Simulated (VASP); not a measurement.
A 71-atom supercell of AlN (wurtzite) holds N vacancy in charge state -1. It is relaxed twice, with the total moment held at 0 and at 2 μB. Level of theory: PBE GGA, VASP's PBE PAW potentials (set 64) (plane waves; VASP 6.6.1). Settings: PREC = Normal, LREAL = Auto, ISYM = 0, NELECT = 284.0, EDIFF = 1E-5, 400 eV cut-off, 1×1×1 Γ-centred mesh, Gaussian smearing of 0.050 eV, potentials Al N.

The cell is charged, with a uniform compensating background. The supercell is sampled at Γ alone, which is coarse: total energies, pressure and levels can be off, energies of defects by several tenths of an eV.

Which spin state lies lower, and by how much?

The state with 0 μB lies lower, by 0.16 eV.

The cell is a supercell with a defect, built from AlN (wurtzite).
